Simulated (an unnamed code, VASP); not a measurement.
**H104SN2O52: VASP beside the unnamed code**

Aim: how closely do two programs agree when they are given the same cell, functional and k mesh? Of the first pair: The structure shown is the start of the unnamed-code relaxation below; VASP solves that cell, so the two are compared at the walk's first step.

Method: plane waves, with VASP 6.6.1 beside it; PBE with D3(BJ), in the unnamed code.

### Step 1. The starting structure

The cell holds 159 atoms: 2 N, 104 H, 52 O and 1 S. Its edges and angles: a = 11.519 Å, b = 11.519 Å, c = 11.519 Å, α = 90.0°, β = 90.0°, γ = 90.0°.

### Step 2. The unnamed code: relaxation, PBE with D3(BJ)

The unnamed code runs on its default PAW (the set named soft_2) files.

The two programs are compared at the cell with which this relaxation starts, whose forces are those of its first step.

input.yaml reads:

```yaml
crystal:
  lattice:
    - [11.51907, 0.0, 0.0]
    - [0.0, 11.51907, 0.0]
    - [0.0, 0.0, 11.51907]
  atoms:
    - { symbol: "N", position: [0.7572, 0.17941, 0.53935] }
    - { symbol: H, position: [0.837, 0.1635, 0.4995] }
    - { symbol: H, position: [0.77936, 0.19389, 0.62372] }
    - { symbol: H, position: [0.7124, 0.10441, 0.53289] }
    - { symbol: H, position: [0.71293, 0.24847, 0.49923] }
    - { symbol: "N", position: [0.27489, 0.27697, 0.94552] }
    - { symbol: H, position: [0.28059, 0.35646, 0.90927] }
    - { symbol: H, position: [0.31902, 0.22108, 0.89361] }
    - { symbol: H, position: [0.18795, 0.25007, 0.95804] }
    - { symbol: H, position: [0.31338, 0.2775, 0.02782] }
    - { symbol: O, position: [0.53965, 0.00659, 0.81997] }
    - { symbol: S, position: [0.518, 0.97033, 0.93465] }
    - { symbol: O, position: [0.59574, 0.02975, 0.00737] }
    - { symbol: O, position: [0.53651, 0.84663, 0.94555] }
    - { symbol: O, position: [0.40228, 0.99862, 0.96617] }
    - { symbol: O, position: [0.76027, 0.83056, 0.00096] }
    - { symbol: H, position: [0.76572, 0.83418, 0.08752] }
    - { symbol: H, position: [0.67685, 0.83324, 0.97708] }
    - { symbol: O, position: [0.60998, 0.24364, 0.90484] }
    - { symbol: H, position: [0.60527, 0.17195, 0.95358] }
    - { symbol: H, position: [0.53842, 0.25026, 0.85614] }
    - { symbol: O, position: [0.66215, 0.48382, 0.97999] }
    - { symbol: H, position: [0.68094, 0.40131, 0.9606] }
    - { symbol: H, position: [0.59241, 0.50898, 0.93483] }
    - { symbol: O, position: [0.03698, 0.15258, 0.72886] }
    - { symbol: H, position: [0.97639, 0.11116, 0.77523] }
    - { symbol: H, position: [0.00659, 0.23009, 0.70423] }
    - { symbol: O, position: [0.88571, 0.13144, 0.15517] }
    - { symbol: H, position: [0.82475, 0.07826, 0.12368] }
    - { symbol: H, position: [0.94603, 0.14555, 0.09436] }
    - { symbol: O, position: [0.29659, 0.68358, 0.76047] }
    - { symbol: H, position: [0.24781, 0.74639, 0.79529] }
    - { symbol: H, position: [0.25004, 0.61052, 0.7549] }
    - { symbol: O, position: [0.75111, 0.01584, 0.72793] }
    - { symbol: H, position: [0.81383, 0.00897, 0.78756] }
    - { symbol: H, position: [0.67438, 0.02473, 0.76754] }
    - { symbol: O, position: [0.03241, 0.25719, 0.00381] }
    - { symbol: H, position: [0.03356, 0.34019, 0.0292] }
    - { symbol: H, position: [0.97417, 0.24719, 0.94021] }
    - { symbol: O, position: [0.73243, 0.82443, 0.58362] }
    - { symbol: H, position: [0.70204, 0.86531, 0.51332] }
    - { symbol: H, position: [0.7401, 0.88106, 0.64896] }
    - { symbol: O, position: [0.59826, 0.99834, 0.46731] }
    - { symbol: H, position: [0.57787, 0.00928, 0.38364] }
    - { symbol: H, position: [0.52691, 0.0075, 0.51591] }
    - { symbol: O, position: [0.99268, 0.30931, 0.43652] }
    - { symbol: H, position: [0.00459, 0.26209, 0.36465] }
    - { symbol: H, position: [0.93503, 0.37223, 0.42058] }
    - { symbol: O, position: [0.98568, 0.85421, 0.33019] }
[... 2 lines left out ...]
    - { symbol: O, position: [0.94438, 0.51191, 0.7416] }
[... 2 lines left out ...]
    - { symbol: O, position: [0.74877, 0.61015, 0.64541] }
[... 2 lines left out ...]
    - { symbol: O, position: [0.27354, 0.72488, 0.36742] }
[... 2 lines left out ...]
    - { symbol: O, position: [0.37967, 0.19752, 0.15146] }
[... 2 lines left out ...]
    - { symbol: O, position: [0.38589, 0.15766, 0.49951] }
[... 2 lines left out ...]
    - { symbol: O, position: [0.93212, 0.00251, 0.8956] }
[... 2 lines left out ...]
    - { symbol: O, position: [0.17485, 0.4362, 0.72809] }
[... 2 lines left out ...]
    - { symbol: O, position: [0.54643, 0.54547, 0.40488] }
[... 2 lines left out ...]
    - { symbol: O, position: [0.53333, 0.63151, 0.83342] }
[... 2 lines left out ...]
    - { symbol: O, position: [0.84642, 0.6227, 0.92348] }
[... 2 lines left out ...]
    - { symbol: O, position: [0.42216, 0.6936, 0.56082] }
[... 2 lines left out ...]
    - { symbol: O, position: [0.19175, 0.94455, 0.69849] }
[... 2 lines left out ...]
    - { symbol: O, position: [0.26921, 0.44202, 0.29792] }
[... 2 lines left out ...]
    - { symbol: O, position: [0.77878, 0.28499, 0.30294] }
[... 44 lines left out ...]
    - { symbol: O, position: [0.65551, 0.40433, 0.53897] }
[... 2 lines left out ...]
    - { symbol: O, position: [0.84248, 0.51, 0.3869] }
[... 2 lines left out ...]
    - { symbol: O, position: [0.15507, 0.233, 0.21991] }
[... 2 lines left out ...]
    - { symbol: O, position: [0.36842, 0.50522, 0.9737] }
[... 2 lines left out ...]
    - { symbol: O, position: [0.83518, 0.29083, 0.76946] }
    - { symbol: H, position: [0.84918, 0.37546, 0.75615] }
    - { symbol: H, position: [0.77154, 0.28082, 0.82766] }
    - { symbol: O, position: [0.23787, 0.64134, 0.16147] }
    - { symbol: H, position: [0.27894, 0.67313, 0.23104] }
    - { symbol: H, position: [0.24782, 0.6958, 0.0946] }
    - { symbol: O, position: [0.18295, 0.03217, 0.95174] }
    - { symbol: H, position: [0.26926, 0.02792, 0.96004] }
    - { symbol: H, position: [0.16137, 0.02206, 0.86826] }
    - { symbol: O, position: [0.3581, 0.93932, 0.32047] }
    - { symbol: H, position: [0.3474, 0.85334, 0.32581] }
    - { symbol: H, position: [0.30662, 0.97854, 0.37833] }
kpoints:
  mp_grid: { grid: [1, 1, 1] }
hamiltonian:
  xc: pbe
  dispersion: d3bj
scf:
  occupations: { method: fermi_dirac, width: 0.025 }
output:
  forces: true
relax:
  f_tol: 0.05
  max_steps: 200
  cell: {}
```

The run is started by

```sh
$ dft run input.yaml --threads 4 --pin off --max-ram 8192MiB --backend cpu --events-out ev --progress --plain --runs-dir out
```

Numbers of over 12 decimals in the logs are rounded to 6 here.

Log:

```text
Engine: dft, x86_64-unknown-linux-gnu
Pseudopotentials: kind: paw
Pseudopotential: N, paw, valence charge 5, recommended cutoff 420 eV (normal), N.paw
Pseudopotential: H, paw, valence charge 1, recommended cutoff 420 eV (normal), H.paw
Pseudopotential: O, paw, valence charge 6, recommended cutoff 420 eV (normal), O.paw
Pseudopotential: S, paw, valence charge 6, recommended cutoff 420 eV (normal), S.paw
Functional definition: PBE
  parameter kappa = 0.804
  parameter beta = 0.066725
  exchange = pbe_x(kappa = kappa, mu = beta*pi^2/3)
  correlation = pbe_c(beta = beta)
Crystal: 159 atoms, lattice volume = 1528.454 Å³
Basis set: ecut = 420 eV, 29855 PW (Γ), exchange–correlation on 160×160×160 points (8 copies of the dense FFT grid, shifted against one another)
Bands: 375, of which v1, the nominal top of the filled ones, is band 216 counted from 1 (215 counted from 0)
Symmetry: 1 space group operations
Space group: P1 (ITA 1), of the structure as read, at distance tolerance 1.2e-4 Å
k-points: 1
Non-local potential: N, projectors of the file, l = 0: 2, l = 1: 2, l = 2: 1
Non-local potential: H, projectors of the file, l = 0: 2, l = 1: 1
Non-local potential: O, projectors of the file, l = 0: 2, l = 1: 2, l = 2: 1
Non-local potential: S, projectors of the file, l = 0: 2, l = 1: 2, l = 2: 2
PAW form: soft (Blöchl's): semilocal exchange-correlation on the pseudo side does not see the compensation charge
PAW one-centre angular grid: N, 110 points (default); XC on 64 Gauss nodes
PAW one-centre angular grid: H, 110 points (default); XC on 64 Gauss nodes
PAW one-centre angular grid: O, 110 points (default); XC on 64 Gauss nodes
PAW one-centre angular grid: S, 110 points (default); XC on 64 Gauss nodes
Initial density: superposition of atomic densities (neutral atoms: chi_scale 0, normalization atom), corrected by the library's trained network
Initial wavefunctions: pseudopotential atomic-orbital guess
Functional: x = pbe(κ = 0.804, μ = 0.219515), c = pbe(β = 0.066725)
SCF iter   1: F=—  HF=-32852.985244 eV  |F-HF|=—  |Δ(HF+E_count)|=         —  Δρ=3.00e-3  dr2=1.48e-1  ethr=1.77e-3  ⟨swp⟩=6.0  Hψ=1755  notcnv=0  defer=73
preconditioner: auto → Resta (q_TF=auto, 2.210 Å⁻¹)  ε∞=2.2  [insulator: Δε(μ)=4.084 eV  Ē_g=17.786 eV  σ=0.025 eV  W_gap=1.00  n_scr=256 (ndim 8)  ℏωp=19.7 eV  f_vac=0.256  D(μ)=0.00/eV (n_scr^D=0)  ε∞_Penn≈2.2]
SCF iter   2: F=—  HF=-32852.895638 eV  |F-HF|=—  |Δ(HF+E_count)|=   8.96e-2  Δρ=1.50e-3  dr2=3.43e-2  ethr=3.44e-5  ⟨swp⟩=2.0  Hψ=545  notcnv=0  defer=152
SCF iter   3: F=—  HF=-32852.873573 eV  |F-HF|=—  |Δ(HF+E_count)|=   2.21e-2  Δρ=7.11e-4  dr2=9.34e-3  ethr=7.93e-6  ⟨swp⟩=2.0  Hψ=446  notcnv=0  defer=152
SCF iter   4: F=—  HF=-32852.871146 eV  |F-HF|=—  |Δ(HF+E_count)|=   2.43e-3  Δρ=1.86e-4  dr2=7.03e-4  ethr=2.16e-6  ⟨swp⟩=2.0  Hψ=446  notcnv=0  defer=152
SCF iter   5: F=—  HF=-32852.871150 eV  |F-HF|=—  |Δ(HF+E_count)|=   3.59e-6  Δρ=7.98e-5  dr2=9.83e-5  ethr=1.63e-7  ⟨swp⟩=2.0  Hψ=385  notcnv=0  defer=152
SCF iter   6: F=—  HF=-32852.871302 eV  |F-HF|=—  |Δ(HF+E_count)|=   1.53e-4  Δρ=4.04e-5  dr2=2.00e-5  ethr=2.28e-8  ⟨swp⟩=2.0  Hψ=570  notcnv=0  defer=152
SCF iter   7: F=—  HF=-32852.871299 eV  |F-HF|=—  |Δ(HF+E_count)|=   3.61e-6  Δρ=1.19e-5  dr2=1.87e-6  ethr=4.63e-9  ⟨swp⟩=2.0  Hψ=439  notcnv=0  defer=152
SCF iter   8: F=—  HF=-32852.871299 eV  |F-HF|=—  |Δ(HF+E_count)|=   1.94e-8  Δρ=3.94e-6  dr2=2.28e-7  ethr=4.34e-10  ⟨swp⟩=2.0  Hψ=438  notcnv=0  defer=152
SCF iter   9: F=-32852.871299 eV  HF=-32852.871299 eV  |F-HF|=4.27e-8  |Δ(HF+E_count)|=   2.05e-8  Δρ=2.09e-6  dr2=5.39e-8  ethr=2.31e-11  ⟨swp⟩=4.0  Hψ=970  notcnv=0
SCF 1 converged in 9 iterations: F = -32852.871299 eV  dr2 = 5.39e-8
  greatest PAW one-centre occupation: 0.878 electrons in one spin orbital (limit 2), on the O atom at site 10 (counted from 0), in its partial waves of l = 0
relax step   1: F+E_penalty+E_count = -32852.87129881 eV  Δ(F+E_penalty+E_count) = +0.000e0 eV  max|allowed force component| = 5.222e0 eV/Å  Δτ_max = 0.0000 Å  P = -1.185 GPa  Ω = 1528.454 Å³  (9 SCF iters, dr2 threshold 1.00e-7 eV, accepted)
Crystal: 159 atoms, lattice volume = 1530.160 Å³
Basis set: ecut = 420 eV, 29881 PW (Γ), exchange–correlation on 160×160×160 points (8 copies of the dense FFT grid, shifted against one another)
Initial density: handed on by an earlier stage of this run
Initial wavefunctions: those handed on with the density
iter 1 solved again at ethr=3.73e-4 eV; its pass at ethr=3.10e-3 eV (dr2=1.61e0 eV) is discarded
SCF iter   1: F=—  HF=-32857.525665 eV  |F-HF|=—  |Δ(HF+E_count)|=         —  Δρ=1.76e-2  dr2=1.64e0  ethr=3.73e-4  ⟨swp⟩=9.0  Hψ=1888  notcnv=0
preconditioner: auto → Resta (q_TF=auto, 2.210 Å⁻¹)  ε∞=2.2  [insulator: Δε(μ)=4.162 eV  Ē_g=17.897 eV  σ=0.025 eV  W_gap=1.00  n_scr=256 (ndim 8)  ℏωp=19.7 eV  f_vac=0.265  D(μ)=0.00/eV (n_scr^D=0)  ε∞_Penn≈2.2]
[...]
- { symbol: H, position: [0.874671, 0.575175, 0.723651] }
    - { symbol: H, position: [0.918334, 0.569543, 0.855600] }
    - { symbol: O, position: [0.747474, 0.643397, 0.674430] }
    - { symbol: H, position: [0.757028, 0.718505, 0.640702] }
    - { symbol: H, position: [0.682131, 0.649499, 0.737738] }
    - { symbol: O, position: [0.261798, 0.724587, 0.379147] }
    - { symbol: H, position: [0.313106, 0.702822, 0.448347] }
    - { symbol: H, position: [0.178727, 0.691084, 0.396976] }
    - { symbol: O, position: [0.319486, 0.162129, 0.099742] }
    - { symbol: H, position: [0.382807, 0.190083, 0.159840] }
    - { symbol: H, position: [0.350172, 0.094837, 0.058341] }
    - { symbol: O, position: [0.373635, 0.127933, 0.471707] }
    - { symbol: H, position: [0.404377, 0.177257, 0.405296] }
    - { symbol: H, position: [0.285521, 0.142066, 0.483944] }
    - { symbol: O, position: [0.922897, 0.00947244, 0.960982] }
    - { symbol: H, position: [0.878221, 0.936348, 0.976102] }
    - { symbol: H, position: [0.00517797, 0.993915, 0.927621] }
    - { symbol: O, position: [0.164667, 0.475995, 0.746558] }
    - { symbol: H, position: [0.079160, 0.500948, 0.750714] }
    - { symbol: H, position: [0.177396, 0.452278, 0.660570] }
    - { symbol: O, position: [0.515289, 0.506328, 0.441839] }
    - { symbol: H, position: [0.557875, 0.534616, 0.368715] }
    - { symbol: H, position: [0.484174, 0.572193, 0.485069] }
    - { symbol: O, position: [0.568655, 0.654971, 0.846928] }
    - { symbol: H, position: [0.485303, 0.638473, 0.815079] }
    - { symbol: H, position: [0.563506, 0.731161, 0.881132] }
    - { symbol: O, position: [0.870925, 0.619194, 0.987453] }
    - { symbol: H, position: [0.839626, 0.694919, 0.981123] }
    - { symbol: H, position: [0.795672, 0.569093, 0.995987] }
    - { symbol: O, position: [0.408536, 0.683659, 0.562488] }
    - { symbol: H, position: [0.369427, 0.664292, 0.640971] }
    - { symbol: H, position: [0.438129, 0.763104, 0.576905] }
    - { symbol: O, position: [0.198153, 0.932843, 0.620303] }
    - { symbol: H, position: [0.173944, 0.00187888, 0.580076] }
    - { symbol: H, position: [0.136126, 0.875168, 0.589484] }
    - { symbol: O, position: [0.296201, 0.411536, 0.293050] }
[...]
- { symbol: O, position: [0.695947, 0.257855, 0.300914] }
[...]
- { symbol: O, position: [0.019497, 0.541174, 0.157022] }
[...]
- { symbol: O, position: [0.734217, 0.791000, 0.230918] }
[...]
- { symbol: O, position: [0.940142, 0.070372, 0.375825] }
[...]
- { symbol: O, position: [1.012366, 0.803444, 0.528039] }
[...]
- { symbol: O, position: [0.130151, 0.120871, 0.523865] }
[...]
- { symbol: O, position: [0.454921, 0.248440, 0.282202] }
[...]
- { symbol: O, position: [0.295048, 0.767071, 1.000151] }
[...]
- { symbol: O, position: [0.663789, 0.570887, 0.245424] }
[...]
- { symbol: O, position: [0.474800, 0.194369, 0.703441] }
[...]
- { symbol: O, position: [0.177152, 0.428291, 0.509171] }
[...]
- { symbol: O, position: [0.160936, 0.911783, 0.148374] }
[...]
- { symbol: O, position: [0.696383, 0.432307, 0.566837] }
[...]
- { symbol: O, position: [0.834007, 0.465242, 0.365181] }
[...]
- { symbol: O, position: [0.132751, 0.254795, 0.213702] }
[...]
- { symbol: O, position: [0.378768, 0.484278, 0.970809] }
[...]
- { symbol: O, position: [0.888312, 0.319179, 0.834173] }
    - { symbol: H, position: [0.892509, 0.396426, 0.803204] }
    - { symbol: H, position: [0.800861, 0.298681, 0.852064] }
    - { symbol: O, position: [0.269912, 0.610491, 0.167461] }
    - { symbol: H, position: [0.278101, 0.653148, 0.246411] }
    - { symbol: H, position: [0.285354, 0.668307, 0.105148] }
    - { symbol: O, position: [0.147326, 0.000305923, 0.847339] }
    - { symbol: H, position: [0.229335, -0.000444929, 0.883299] }
    - { symbol: H, position: [0.160134, -0.034054, 0.764476] }
    - { symbol: O, position: [0.339263, 0.939442, 0.315409] }
    - { symbol: H, position: [0.311860, 0.869241, 0.354679] }
    - { symbol: H, position: [0.345363, 1.000144, 0.378752] }
```

Run time: 3.9 min. Hardware: 4 threads of AMD EPYC 9R45 (Zen 5), shared host; peak memory 2 GiB.

### Step 3. VASP: single point, PBE with D3(BJ), start cell, pair 1

The same cell, functional, mesh and smearing now go to VASP, with its own data sets.

Lines of VASP's logs that name or quote its potential files are left out.

INCAR reads:

```
SYSTEM = H104SN2O52
PREC = Accurate
ENCUT = 520
EDIFF = 1E-06
NELM = 120
ISMEAR = -1
SIGMA = 0.025
LREAL = Auto
ALGO = Normal
GGA = PE
IVDW = 12
NBANDS = 327
LORBIT = 11
LWAVE = .FALSE.
LCHARG = .FALSE.
ISIF = 2
LASPH = .TRUE.
GGA_COMPAT = .FALSE.
EFERMI = MIDGAP
```

POSCAR reads:

```
H104SN2O52
1.0
   11.5190700000      0.0000000000      0.0000000000
    0.0000000000     11.5190700000      0.0000000000
    0.0000000000      0.0000000000     11.5190700000
N H O S
2 104 52 1
Direct
    0.7571965445      0.1794068445      0.5393490968
    0.2748919835      0.2769668037      0.9455190393
    0.8370033345      0.1635027828      0.4995021299
    0.7793597921      0.1938871801      0.6237222276
    0.7124012616      0.1044094706      0.5328902420
    0.7129308182      0.2484662390      0.4992330110
    0.2805868877      0.3564610685      0.9092661126
    0.3190188097      0.2210768751      0.8936138074
    0.1879492008      0.2500722715      0.9580374110
    0.3133759930      0.2774963604      0.0278234267
    0.7657215383      0.8341819261      0.0875157456
    0.6768515167      0.8332443505      0.9770840875
    0.6052658765      0.1719496452      0.9535839265
    0.5384202023      0.2502632591      0.8561368235
    0.6809403884      0.4013084390      0.9605983816
    0.5924089358      0.5089820619      0.9348324127
    0.9763895870      0.1111634880      0.7752275140
    0.0065890736      0.2300880193      0.7042321993
    0.8247540817      0.0782615263      0.1236818597
    0.9460312334      0.1455499446      0.0943565757
    0.2478064635      0.7463883803      0.7952898975
    0.2500375464      0.6105180366      0.7548960116
    0.8138330612      0.0089677378      0.7875635794
    0.6743773586      0.0247328994      0.7675359209
    0.0335617372      0.3401923940      0.0292037465
    0.9741671854      0.2471900943      0.9402061104
    0.7020358414      0.8653129115      0.5133226901
    0.7401031507      0.8810607106      0.6489586399
    0.5778678313      0.0092802631      0.3836420822
    0.5269088564      0.0075006055      0.5159097045
[... 123 atom lines left out ...]
    0.3684238398      0.5052230779      0.9736983975
    0.8351802706      0.2908307702      0.7694631598
    0.2378664250      0.6413364968      0.1614713688
    0.1829487971      0.0321727362      0.9517435001
    0.3581018259      0.9393206222      0.3204685795
    0.5180018873      0.9703300700      0.9346501063
```

KPOINTS reads:

```
Automatic mesh
0
Gamma
1 1 1
0 0 0
```

Potentials, in the order of the species: N, H, O and S (PBE family, release 64).

The run is started by

```sh
$ export OMP_NUM_THREADS=4
$ mpirun -np 1 vasp_gam
```

Log:

```text
[banner, memory and clock lines left out]
running    1 mpi-ranks, on    1 nodes
[...]
Offloading initialized ...    1 GPUs detected
[...]
LDA part: xc-table for (Slater+PW92), standard interpolation
 POSCAR, INCAR and KPOINTS ok, starting setup
[...]
entering main loop
       N       E                     dE             d eps       ncg     rms          rms(c)
DAV:   1     0.347652477266E+04    0.34765E+04   -0.23904E+05   678   0.124E+03
DAV:   2    -0.494725870318E+03   -0.39713E+04   -0.38066E+04   805   0.312E+02
DAV:   3    -0.851019743456E+03   -0.35629E+03   -0.35354E+03   796   0.972E+01
DAV:   4    -0.856909731538E+03   -0.58900E+01   -0.58700E+01   796   0.138E+01
[...]
DAV:  18    -0.779511074477E+03    0.36868E-05   -0.10580E-05   780   0.925E-03    0.486E-03
DAV:  19    -0.779511072463E+03    0.20144E-05   -0.27634E-06   628   0.586E-03    0.256E-03
DAV:  20    -0.779511071965E+03    0.49763E-06   -0.93511E-07   564   0.337E-03
   1 F= -.78554906E+03 E0= -.78554906E+03  d E =0.000000E+00
```

Parts of OUTCAR (step 3):

```text
  FREE ENERGIE OF THE ION-ELECTRON SYSTEM (eV)
  ---------------------------------------------------
  free  energy   TOTEN  =      -785.5490647916 eV

  energy  without entropy=     -785.5490647916  energy(sigma->0) =     -785.54906479
```

The run ends at a pressure of -1.38 GPa, with forces up to 5.4 eV/Å.

(Part 1 of 2 ends here.)

[Lines on the potential files, build, host, timing and source positions are cut from VASP's logs without a mark.]

[Logs are printed without paths, hosts, clocks, repeated set-up lines and the standing remarks that a program may print on its own settings, such as how far it seeks lower states.]

[Hosts, paths, dates, database ids (printed as entryN), source tags and the programs' standing remarks are cut or masked in the printed files.]

[VASP runs that did not converge can be left out without a line of their own.]
